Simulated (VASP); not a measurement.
Level of theory: PBEsol GGA, VASP's PBE PAW potentials (set 64) (plane waves; VASP).

VASP ran on this input.

File POSCAR:
```
SrSe
1
    0.0000000000     3.1019171537     3.1019171537
    3.1019171537     0.0000000000     3.1019171537
    3.1019171537     3.1019171537     0.0000000000
Sr Se
1 1
Direct
  0.0000000000   0.0000000000   0.0000000000
  0.5000000000   0.5000000000   0.5000000000
```

KPOINTS:
```
Automatic mesh
0
Gamma
7 7 7
0 0 0
```

INCAR:
```
# general
SYSTEM   = SrSe
PREC     = Accurate
ENCUT    = 400   # plane-wave cut-off (eV)
LREAL    = .False.   # projection in real space or not
LASPH    = .True.   # aspherical one-centre terms

# electronic loop
EDIFF    = 1E-8
NELM     = 100
ALGO     = Normal
LMAXMIX  = 4   # l cut-off of mixed one-centre charges

# smearing
ISMEAR   = 0   # Gaussian
SIGMA    = 0.01   # width (eV)

# functional
GGA      = PS   # PBEsol

# ions
IBRION   = 8
NSW      = 1   # most ionic steps

# output
LWAVE    = .False.
LCHARG   = .False.

# other
LEPSILON = .True.
```

POTCAR, in this order: Sr_sv Se (PBE.64 set). Program: vasp_std.

The resulting files:

### OUTCAR
```
 ion  position               nearest neighbor table
   1  0.000  0.000  0.000-   2 3.10   2 3.10   2 3.10   2 3.10   2 3.10   2 3.10
   2  0.500  0.500  0.500-   1 3.10   1 3.10   1 3.10   1 3.10   1 3.10   1 3.10
  LATTYP: Found a face centered cubic cell.
 ALAT       =     6.2038343074
 Subroutine PRICEL returns:
 Original cell was already a primitive cell.
 Subroutine GETGRP returns: Found 48 space group operations
The static configuration has the point symmetry O_h .
The dynamic configuration has the point symmetry O_h .
 Subroutine INISYM returns: Found 48 space group operations
 Subroutine IBZKPT returns following result:
 Found     20 irreducible k-points:

 Following reciprocal coordinates:
            Coordinates               Weight
  0.000000  0.000000  0.000000      1.000000
  0.142857  0.000000  0.000000      8.000000
  0.285714  0.000000  0.000000      8.000000
  0.428571  0.000000  0.000000      8.000000
  0.142857  0.142857  0.000000      6.000000
  0.285714  0.142857  0.000000     24.000000
  0.428571  0.142857  0.000000     24.000000
 -0.428571  0.142857  0.000000     24.000000
 -0.285714  0.142857  0.000000     24.000000
 -0.142857  0.142857  0.000000     12.000000
  0.285714  0.285714  0.000000      6.000000
  0.428571  0.285714  0.000000     24.000000
 -0.428571  0.285714  0.000000     24.000000
 -0.285714  0.285714  0.000000     12.000000
  0.428571  0.428571  0.000000      6.000000
 -0.428571  0.428571  0.000000     12.000000
  0.428571  0.285714  0.142857     24.000000
 -0.428571  0.285714  0.142857     48.000000
 -0.428571  0.428571  0.142857     24.000000
 -0.285714  0.428571  0.142857     24.000000
 Subroutine IBZKPT_HF returns following result:
   k-points           NKPTS =     20   k-points in BZ     NKDIM =     20   number of bands    NBANDS=     12
   number of dos      NEDOS =    301   number of ions     NIONS =      2
   total plane-waves  NPLWV =  27000
   dimension x,y,z NGX =    30 NGY =   30 NGZ =   30
   dimension x,y,z NGXF=    60 NGYF=   60 NGZF=   60
   ions per type =               1   1
   PREC   = accura    normal or accurate (medium, high low for compatibility)
   ISTART =      0    job   : 0-new  1-cont  2-samecut
   ICHARG =      2    charge: 1-file 2-atom 10-const
   ISPIN  =      1    spin polarized calculation?
   LNONCOLLINEAR =      F non collinear calculations
   LSORBIT =      F    spin-orbit coupling
   INIWAV =      1    electr: 0-lowe 1-rand  2-diag
   ENCUT  =  400.0 eV  29.40 Ry    5.42 a.u.   7.15  7.15  7.15*2*pi/ulx,y,z
   NELM   =    100;   NELMIN=  2; NELMDL= -5     # of ELM steps
   EDIFF  = 0.1E-07   stopping-criterion for ELM
   LREAL  =      F    real-space projection
   NLSPLINE    = F    spline interpolate recip. space projectors
   LMAXMIX     =    4 max onsite mixed and CHGCAR
   VOSKOWN=      0    Vosko Wilk Nusair interpolation
   EDIFFG = 0.1E-06   stopping-criterion for IOM
   NSW    =      1    number of steps for IOM
   NBLOCK =      1;   KBLOCK =      1    inner block; outer block
   IBRION =      8    ionic relax: 0-MD 1-quasi-New 2-CG
   NFREE  =      0    steps in history (QN), initial steepest desc. (CG)
   ISIF   =      2    stress and relaxation
   ISYM   =      2    0-nonsym 1-usesym 2-fastsym
   TEIN   =    0.0    initial temperature
   TEBEG  =    0.0;   TEEND  =   0.0 temperature during run
   SMASS  =  -3.00    Nose mass-parameter (am)
   PSTRESS=    0.0 pullay stress
   NELECT =      16.0000    total number of electrons
   EFERMI =   0.00;   METHOD = LEGACY
   ISMEAR =     0;   SIGMA  =   0.01  broadening in eV -4-tet -1-fermi 0-gaus
   IALGO  =     38    algorithm
   LDIAG  =      T    sub-space diagonalisation (order eigenvalues)
   IMIX   =      4    mixing-type and parameters
     AMIX     =   0.40;   BMIX     =  1.00
...
```

**OSZICAR**
```
...
       N       E                     dE             d eps       ncg     rms          rms(c)
RMM:   1    -0.769452978029E+00   -0.76945E+00   -0.28775E+00  2071   0.420E+00
RMM:   2    -0.810970065625E+00   -0.41517E-01   -0.13288E-01  2005   0.115E+00    0.261E+00
RMM:   3    -0.759723767999E+00    0.51246E-01   -0.92185E-02  1713   0.159E+00    0.147E+00
RMM:   4    -0.792020292991E+00   -0.32297E-01   -0.88572E-02  1768   0.157E+00    0.292E-01
RMM:   5    -0.811318554870E+00   -0.19298E-01   -0.86882E-03  2024   0.492E-01    0.554E-02
RMM:   6    -0.812773590142E+00   -0.14550E-02   -0.25353E-03  2192   0.188E-01    0.587E-02
RMM:   7    -0.813615882586E+00   -0.84229E-03   -0.50506E-04  2099   0.782E-02    0.350E-02
RMM:   8    -0.814622445733E+00   -0.10066E-02   -0.32146E-04  2082   0.429E-02    0.105E-02
RMM:   9    -0.814665310049E+00   -0.42864E-04   -0.29679E-04  2253   0.201E-02    0.309E-03
RMM:  10    -0.814668587190E+00   -0.32771E-05   -0.16614E-04  2315   0.910E-03    0.178E-03
RMM:  11    -0.814675234468E+00   -0.66473E-05   -0.97441E-05  2404   0.435E-03    0.185E-03
RMM:  12    -0.814677202622E+00   -0.19682E-05   -0.36367E-05  2246   0.191E-03    0.141E-03
RMM:  13    -0.814679834312E+00   -0.26317E-05   -0.25115E-05  2189   0.119E-03    0.423E-04
RMM:  14    -0.814679764103E+00    0.70209E-07   -0.88068E-06  2223   0.698E-04    0.292E-04
RMM:  15    -0.814679117921E+00    0.64618E-06   -0.60112E-06  2017   0.436E-04    0.235E-04
RMM:  16    -0.814679147973E+00   -0.30052E-07   -0.23004E-06  1716   0.327E-04    0.180E-04
RMM:  17    -0.814679024922E+00    0.12305E-06   -0.19619E-06  1737   0.307E-04    0.456E-05
RMM:  18    -0.814678999759E+00    0.25163E-07   -0.67934E-07  1322   0.266E-04    0.539E-05
RMM:  19    -0.814678985659E+00    0.14101E-07   -0.65254E-07  1260   0.260E-04    0.259E-05
RMM:  20    -0.814678945909E+00    0.39749E-07   -0.30415E-07  1232   0.259E-04    0.974E-06
 Linear response to external field, progress :
  Direction:   3
       N       E                     dE             d eps       ncg     rms          rms(c)
RMM:   1    -0.769499387652E+00   -0.76950E+00   -0.28780E+00  2067   0.419E+00
RMM:   2    -0.810974726028E+00   -0.41475E-01   -0.13291E-01  2000   0.115E+00    0.261E+00
RMM:   3    -0.759723881244E+00    0.51251E-01   -0.92173E-02  1713   0.159E+00    0.147E+00
RMM:   4    -0.792016937157E+00   -0.32293E-01   -0.88500E-02  1768   0.157E+00    0.292E-01
RMM:   5    -0.811320262075E+00   -0.19303E-01   -0.86989E-03  2022   0.492E-01    0.554E-02
RMM:   6    -0.812772951803E+00   -0.14527E-02   -0.25321E-03  2195   0.188E-01    0.587E-02
RMM:   7    -0.813614664886E+00   -0.84171E-03   -0.51420E-04  2099   0.782E-02    0.351E-02
RMM:   8    -0.814624953091E+00   -0.10103E-02   -0.18794E-04  2078   0.429E-02    0.103E-02
RMM:   9    -0.814665974899E+00   -0.41022E-04   -0.13869E-04  2251   0.198E-02    0.310E-03
RMM:  10    -0.814668435086E+00   -0.24602E-05   -0.11407E-04  2313   0.907E-03    0.188E-03
RMM:  11    -0.814674418811E+00   -0.59837E-05   -0.58870E-05  2389   0.435E-03    0.190E-03
RMM:  12    -0.814677282594E+00   -0.28638E-05   -0.26722E-05  2261   0.195E-03    0.141E-03
RMM:  13    -0.814679913829E+00   -0.26312E-05   -0.15573E-05  2194   0.118E-03    0.430E-04
RMM:  14    -0.814679725031E+00    0.18880E-06   -0.75412E-06  2221   0.700E-04    0.295E-04
RMM:  15    -0.814679315064E+00    0.40997E-06   -0.52630E-06  2021   0.432E-04    0.221E-04
RMM:  16    -0.814679326985E+00   -0.11921E-07   -0.31408E-06  1792   0.334E-04    0.117E-04
RMM:  17    -0.814679079027E+00    0.24796E-06   -0.23249E-06  1556   0.289E-04    0.617E-05
RMM:  18    -0.814679011790E+00    0.67237E-07   -0.17530E-06  1331   0.268E-04    0.487E-05
RMM:  19    -0.814678935112E+00    0.76678E-07   -0.14808E-06  1368   0.266E-04    0.172E-05
RMM:  20    -0.814678940004E+00   -0.48923E-08   -0.14022E-06  1160   0.257E-04    0.127E-05
RMM:  21    -0.814678932651E+00    0.73534E-08   -0.14041E-06  1107   0.255E-04    0.969E-06
 Linear response DOF=           2
 Linear response progress:
  Degree of freedom:   1/  2
       N       E                     dE             d eps       ncg     rms          rms(c)
RMM:   1    -0.290331376891E+00   -0.29033E+00    0.61226E-01  1554   0.489E+00
RMM:   2    -0.292865398038E+00   -0.25340E-02   -0.33440E-02  1689   0.102E+00    0.302E-01
RMM:   3    -0.293905894390E+00   -0.10405E-02   -0.28187E-03  1955   0.332E-01    0.207E-01
RMM:   4    -0.293997784845E+00   -0.91890E-04   -0.43517E-04  1916   0.149E-01    0.486E-02
RMM:   5    -0.294200414555E+00   -0.20263E-03   -0.66779E-05  2112   0.525E-02    0.171E-02
RMM:   6    -0.294286635447E+00   -0.86221E-04   -0.10798E-05  2148   0.217E-02    0.667E-03
RMM:   7    -0.294262814538E+00    0.23821E-04   -0.15406E-06  2234   0.754E-03    0.146E-03
RMM:   8    -0.294253746197E+00    0.90683E-05    0.11272E-06  2236   0.353E-03    0.497E-04
RMM:   9    -0.294251299149E+00    0.24470E-05   -0.47498E-06  2353   0.173E-03    0.520E-04
RMM:  10    -0.294250481386E+00    0.81776E-06   -0.11142E-06  2249   0.857E-04    0.109E-04
RMM:  11    -0.294250804111E+00   -0.32273E-06   -0.11057E-07  2385   0.505E-04    0.542E-05
RMM:  12    -0.294250868081E+00   -0.63969E-07   -0.74164E-07  2396   0.326E-04    0.896E-05
RMM:  13    -0.294250604830E+00    0.26325E-06   -0.53872E-07  2307   0.244E-04    0.631E-05
RMM:  14    -0.294250618731E+00   -0.13901E-07   -0.16285E-07  2341   0.188E-04    0.612E-05
RMM:  15    -0.294250587074E+00    0.31657E-07   -0.19844E-07  2312   0.158E-04    0.536E-05
RMM:  16    -0.294250598682E+00   -0.11608E-07   -0.15486E-07  2286   0.136E-04    0.530E-05
 Linear response progress:
  Degree of freedom:   2/  2
       N       E                     dE             d eps       ncg     rms          rms(c)
RMM:   1    -0.891289764560E-01   -0.89129E-01    0.46776E-02  2096   0.142E+00
RMM:   2    -0.864006935043E-01    0.27283E-02   -0.51387E-03  1779   0.342E-01    0.291E-01
RMM:   3    -0.868836230117E-01   -0.48293E-03   -0.77621E-04  1835   0.104E-01    0.181E-01
RMM:   4    -0.876747726823E-01   -0.79115E-03   -0.29065E-04  1713   0.800E-02    0.187E-02
RMM:   5    -0.875189011539E-01    0.15587E-03   -0.60478E-05  1889   0.286E-02    0.145E-02
RMM:   6    -0.875441824068E-01   -0.25281E-04   -0.10149E-05  2034   0.112E-02    0.477E-03
RMM:   7    -0.875627159063E-01   -0.18533E-04    0.29610E-06  2040   0.468E-03    0.178E-03
RMM:   8    -0.875635307009E-01   -0.81479E-06    0.28691E-06  2153   0.197E-03    0.300E-04
RMM:   9    -0.875643635276E-01   -0.83283E-06    0.95134E-06  2185   0.784E-04    0.151E-04
RMM:  10    -0.875643263086E-01    0.37219E-07    0.27815E-06  2338   0.373E-04    0.115E-04
RMM:  11    -0.875643119929E-01    0.14316E-07    0.19127E-06  2308   0.199E-04    0.880E-05
RMM:  12    -0.875642559266E-01    0.56066E-07    0.10023E-06  2228   0.142E-04    0.223E-05
RMM:  13    -0.875642757421E-01   -0.19815E-07    0.73222E-07  2281   0.102E-04    0.128E-05
RMM:  14    -0.875642754163E-01    0.32578E-09    0.58308E-07  2300   0.857E-05    0.407E-06
RMM:  15    -0.875642742526E-01    0.11637E-08    0.52819E-07  2201   0.785E-05    0.143E-06
RMM:  16    -0.875642739050E-01    0.34761E-09    0.45686E-07  1798   0.756E-05    0.124E-06
RMM:  17    -0.875642742972E-01   -0.39224E-09    0.47934E-07  1619   0.746E-05    0.472E-07
RMM:  18    -0.875642741987E-01    0.98459E-10    0.47413E-07  1535   0.742E-05    0.235E-07
RMM:  19    -0.875642741329E-01    0.65848E-10    0.47613E-07  1445   0.740E-05    0.173E-07
RMM:  20    -0.875642741730E-01   -0.40155E-10    0.45661E-07  1396   0.740E-05    0.141E-07
RMM:  21    -0.875642741258E-01    0.47237E-10    0.46758E-07  1379   0.740E-05    0.609E-08
 Linear response finished
```

File OUTCAR:
```
------------------------ aborting loop because EDIFF is reached ----------------------------------------

 HEAD OF MICROSCOPIC STATIC DIELECTRIC TENSOR (INDEPENDENT PARTICLE, excluding Hartree and local field effects)
 ------------------------------------------------------
           5.959364    -0.000000     0.000000
           0.000000     5.959364    -0.000000
           0.000000     0.000000     5.959364
 ------------------------------------------------------

 MACROSCOPIC STATIC DIELECTRIC TENSOR (including local field effects in DFT)
 ------------------------------------------------------
           5.456393     0.000000     0.000000
           0.000000     5.456393     0.000000
          -0.000000     0.000000     5.456393
 ------------------------------------------------------

 PIEZOELECTRIC TENSOR (including local field effects)  for field in x, y, z        (e  Angst)
          XX          YY          ZZ          XY          YZ          ZX
  --------------------------------------------------------------------------------
  x     0.00000     0.00000     0.00000     0.00000     0.00000     0.00000
  y     0.00000     0.00000     0.00000     0.00000     0.00000     0.00000
  z     0.00000     0.00000     0.00000     0.00000     0.00000     0.00000

 PIEZOELECTRIC TENSOR (including local field effects)  for field in x, y, z        (C/m^2)
          XX          YY          ZZ          XY          YZ          ZX
  --------------------------------------------------------------------------------
  x     0.00000     0.00000     0.00000     0.00000     0.00000     0.00000
  y     0.00000     0.00000     0.00000     0.00000     0.00000     0.00000
  z     0.00000     0.00000     0.00000     0.00000     0.00000     0.00000

 BORN EFFECTIVE CHARGES (including local field effects) (in |e|, cummulative output)
 ---------------------------------------------------------------------------------
 ion    1
    1     2.39569     0.00000     0.00000
    2     0.00000     2.39569     0.00000
    3     0.00000     0.00000     2.39569
 ion    2
    1    -2.39569     0.00000     0.00000
    2     0.00000    -2.39569     0.00000
    3     0.00000     0.00000    -2.39569

   1 f  =    4.100328 THz    25.763122 2PiTHz  136.772225 cm-1    16.957587 meV
             X         Y         Z           dx          dy          dz
      0.000000  0.000000  0.000000    -0.534920   -0.414971   -0.124284
      3.101917  3.101917  3.101917     0.563739    0.437328    0.130980

   2 f  =    4.100328 THz    25.763122 2PiTHz  136.772225 cm-1    16.957587 meV
             X         Y         Z           dx          dy          dz
      0.000000  0.000000  0.000000    -0.403575    0.405650    0.382572
      3.101917  3.101917  3.101917     0.425318   -0.427505   -0.403184

   3 f  =    4.100328 THz    25.763122 2PiTHz  136.772225 cm-1    16.957587 meV
             X         Y         Z           dx          dy          dz
      0.000000  0.000000  0.000000    -0.157398    0.370181   -0.558550
      3.101917  3.101917  3.101917     0.165878   -0.390125    0.588643

   4 f/i=    0.000902 THz     0.005670 2PiTHz    0.030099 cm-1     0.003732 meV
             X         Y         Z           dx          dy          dz
      0.000000  0.000000  0.000000     0.503118    0.521069   -0.039654
      3.101917  3.101917  3.101917     0.477398    0.494431   -0.037627

   5 f/i=    0.000902 THz     0.005670 2PiTHz    0.030099 cm-1     0.003732 meV
             X         Y         Z           dx          dy          dz
      0.000000  0.000000  0.000000    -0.522548    0.501072   -0.045652
      3.101917  3.101917  3.101917    -0.495835    0.475456   -0.043318

   6 f/i=    0.000902 THz     0.005670 2PiTHz    0.030099 cm-1     0.003732 meV
             X         Y         Z           dx          dy          dz
      0.000000  0.000000  0.000000    -0.005401    0.060227    0.722881
      3.101917  3.101917  3.101917    -0.005125    0.057148    0.685926

 MACROSCOPIC STATIC DIELECTRIC TENSOR IONIC CONTRIBUTION
 ------------------------------------------------------
           6.089674     0.000000     0.000000
           0.000000     6.089674     0.000000
           0.000000     0.000000     6.089674
 ------------------------------------------------------

 ELASTIC MODULI CONTR FROM IONIC RELAXATION (kBar)
 Direction    XX          YY          ZZ          XY          YZ          ZX
 --------------------------------------------------------------------------------
 XX           0.0000      0.0000      0.0000      0.0000      0.0000      0.0000
 YY           0.0000      0.0000      0.0000      0.0000      0.0000      0.0000
 ZZ           0.0000      0.0000      0.0000      0.0000      0.0000      0.0000
 XY           0.0000      0.0000      0.0000      0.0000      0.0000      0.0000
 YZ           0.0000      0.0000      0.0000      0.0000      0.0000      0.0000
 ZX           0.0000      0.0000      0.0000      0.0000      0.0000      0.0000
 --------------------------------------------------------------------------------

 PIEZOELECTRIC TENSOR IONIC CONTR  for field in x, y, z        (C/m^2)
          XX          YY          ZZ          XY          YZ          ZX
  --------------------------------------------------------------------------------
  x     0.00000     0.00000     0.00000     0.00000     0.00000     0.00000
  y     0.00000     0.00000     0.00000     0.00000     0.00000     0.00000
  z     0.00000     0.00000     0.00000     0.00000     0.00000     0.00000
```
(Selected blocks of OUTCAR.)

The dielectric response may not be converged in the k-mesh; for small gaps it tends to come out too large.

The compound is SrSe in the rock salt structure. It was relaxed first.
